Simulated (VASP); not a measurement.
Level of theory: PBE GGA, VASP's PBE PAW potentials (set 64) (plane waves; VASP).

Input for VASP

INCAR:
```
ALGO = Normal
EDIFF = 1E-6
ENCUT = 400
GGA = PE
ISIF = 2
ISMEAR = 0
LASPH = T
LCHARG = F
LMAXMIX = 4
LREAL = F
LWAVE = F
NBANDS = 20
NELM = 100
PREC = Accurate
SIGMA = 0.05
SYSTEM = ZrSe2
```

POSCAR:
```
ZrSe2
1.0
  1.9227000000  -3.3302140000   0.0000000000
  1.9227000000   3.3302140000   0.0000000000
  0.0000000000   0.0000000000   6.2628000000
Zr Se
1 2
Cartesian
  0.0000000000   0.0000000000   0.0000000000
  1.9227000000   1.1100735535   1.5970140000
  1.9227000000  -1.1100735535   4.6657860000
```

KPOINTS:
```
Automatic mesh
0
Gamma
6 6 3
0 0 0
```

POTCAR, in this order: Zr_sv Se (PBE.64 set). Program: vasp_std.

Output of the run:

### OUTCAR
```
 ion  position               nearest neighbor table
   1  0.000  0.000  0.000-   2 2.73   3 2.73   3 2.73   2 2.73   3 2.73   2 2.73
   2  0.333  0.667  0.255-   1 2.73   1 2.73   1 2.73
   3  0.667  0.333  0.745-   1 2.73   1 2.73   1 2.73
  LATTYP: Found a hexagonal cell.
 ALAT       =     3.8453999240
 C/A-ratio  =     1.6286472470
 Subroutine PRICEL returns:
 Original cell was already a primitive cell.
 Subroutine GETGRP returns: Found 12 space group operations
The static configuration has the point symmetry D_3d.
The dynamic configuration has the point symmetry D_3d.
 Subroutine INISYM returns: Found 12 space group operations
 Subroutine IBZKPT returns following result:
 Found     17 irreducible k-points:

 Following reciprocal coordinates:
            Coordinates               Weight
  0.000000  0.000000  0.000000      1.000000
  0.166667  0.000000  0.000000      6.000000
  0.333333 -0.000000  0.000000      6.000000
  0.500000  0.000000  0.000000      3.000000
  0.166667  0.166667  0.000000      6.000000
  0.333333  0.166667  0.000000     12.000000
  0.333333  0.333333  0.000000      2.000000
  0.000000  0.000000  0.333333      2.000000
  0.166667  0.000000  0.333333      6.000000
  0.000000  0.166667  0.333333      6.000000
  0.333333 -0.000000  0.333333      6.000000
 -0.000000  0.333333  0.333333      6.000000
  0.500000  0.000000  0.333333      6.000000
  0.166667  0.166667  0.333333     12.000000
  0.333333  0.166667  0.333333     12.000000
 -0.166667  0.500000  0.333333     12.000000
  0.333333  0.333333  0.333333      4.000000
   k-points           NKPTS =     17   k-points in BZ     NKDIM =     17   number of bands    NBANDS=     20
   number of dos      NEDOS =    301   number of ions     NIONS =      3
   total plane-waves  NPLWV =  32928
   dimension x,y,z NGX =    28 NGY =   28 NGZ =   42
   dimension x,y,z NGXF=    56 NGYF=   56 NGZF=   84
   ions per type =               1   2
   PREC   = accura    normal or accurate (medium, high low for compatibility)
   ISTART =      0    job   : 0-new  1-cont  2-samecut
   ICHARG =      2    charge: 1-file 2-atom 10-const
   ISPIN  =      1    spin polarized calculation?
   LNONCOLLINEAR =      F non collinear calculations
   LSORBIT =      F    spin-orbit coupling
   INIWAV =      1    electr: 0-lowe 1-rand  2-diag
   ENCUT  =  400.0 eV  29.40 Ry    5.42 a.u.   6.27  6.27 10.21*2*pi/ulx,y,z
   NELM   =    100;   NELMIN=  2; NELMDL= -5     # of ELM steps
   EDIFF  = 0.1E-05   stopping-criterion for ELM
   LREAL  =      F    real-space projection
   NLSPLINE    = F    spline interpolate recip. space projectors
   LMAXMIX     =    4 max onsite mixed and CHGCAR
   VOSKOWN=      0    Vosko Wilk Nusair interpolation
   EDIFFG = 0.1E-04   stopping-criterion for IOM
   NSW    =      0    number of steps for IOM
   NBLOCK =      1;   KBLOCK =      1    inner block; outer block
   IBRION =     -1    ionic relax: 0-MD 1-quasi-New 2-CG
   NFREE  =      0    steps in history (QN), initial steepest desc. (CG)
   ISIF   =      2    stress and relaxation
   ISYM   =      2    0-nonsym 1-usesym 2-fastsym
   TEIN   =    0.0    initial temperature
   TEBEG  =    0.0;   TEEND  =   0.0 temperature during run
   SMASS  =  -3.00    Nose mass-parameter (am)
   PSTRESS=    0.0 pullay stress
   NELECT =      24.0000    total number of electrons
   EFERMI =   0.00;   METHOD = LEGACY
   ISMEAR =     0;   SIGMA  =   0.05  broadening in eV -4-tet -1-fermi 0-gaus
   IALGO  =     38    algorithm
   LDIAG  =      T    sub-space diagonalisation (order eigenvalues)
   IMIX   =      4    mixing-type and parameters
     AMIX     =   0.40;   BMIX     =  1.00
     AMIX_MAG =   1.60;   BMIX_MAG =  1.00
     AMIN     =   0.10
...
```

### OSZICAR
```
       N       E                     dE             d eps       ncg     rms          rms(c)
DAV:   1     0.137388296887E+03    0.13739E+03   -0.98249E+03   680   0.884E+02
DAV:   2    -0.127046211084E+02   -0.15009E+03   -0.14620E+03   860   0.231E+02
DAV:   3    -0.211583256485E+02   -0.84537E+01   -0.83914E+01  1092   0.484E+01
DAV:   4    -0.213382373403E+02   -0.17991E+00   -0.17931E+00   920   0.625E+00
DAV:   5    -0.213409508471E+02   -0.27135E-02   -0.27133E-02   932   0.727E-01    0.124E+01
DAV:   6    -0.196045491406E+02    0.17364E+01   -0.53821E+00   708   0.119E+01    0.477E+00
DAV:   7    -0.195487360068E+02    0.55813E-01   -0.41282E-01   804   0.336E+00    0.253E+00
DAV:   8    -0.195450551655E+02    0.36808E-02   -0.88366E-02   796   0.166E+00    0.468E-01
DAV:   9    -0.195461301679E+02   -0.10750E-02   -0.95375E-03   776   0.615E-01    0.255E-01
DAV:  10    -0.195464706598E+02   -0.34049E-03   -0.88200E-04   868   0.220E-01    0.919E-02
DAV:  11    -0.195464526551E+02    0.18005E-04   -0.40540E-05   808   0.370E-02    0.290E-02
DAV:  12    -0.195464640415E+02   -0.11386E-04   -0.26850E-05   752   0.271E-02    0.968E-03
DAV:  13    -0.195464650336E+02   -0.99208E-06   -0.84605E-07   716   0.486E-03
   1 F= -.19546465E+02 E0= -.19546465E+02  d E =-.130492E-09
```

OUTCAR:
```
------------------------ aborting loop because EDIFF is reached ----------------------------------------
  FORCE on cell =-STRESS in cart. coord.  units (eV):
  Direction    XX          YY          ZZ          XY          YZ          ZX
  --------------------------------------------------------------------------------------
  Total       -1.1540807     -1.1540806     -0.6539541      0.0000000     -0.0000000      0.0000000
  in kB      -23.0549689    -23.0549677    -13.0639850      0.0000000     -0.0000000      0.0000000
  external PRESSURE =     -19.7246405 kB  Pullay stress =       0.0000000 kB
  volume of cell :       80.20
      direct lattice vectors                 reciprocal lattice vectors
     1.922700000 -3.330214000  0.000000000     0.260050970 -0.150140501  0.000000000
     1.922700000  3.330214000  0.000000000     0.260050970  0.150140501  0.000000000
     0.000000000  0.000000000  6.262800000     0.000000000  0.000000000  0.159672990
  FREE ENERGIE OF THE ION-ELECTRON SYSTEM (eV)
  ---------------------------------------------------
  free  energy   TOTEN  =       -19.5464650336 eV

  energy  without entropy=      -19.5464650335  energy(sigma->0) =      -19.54646503
```
(Selected blocks of OUTCAR.)

The compound is ZrSe2 in the 1T layered structure. The cell was not relaxed at this level. The run is one of a series of settings (NBANDS = 20 against the base run), some of them coarse on purpose.
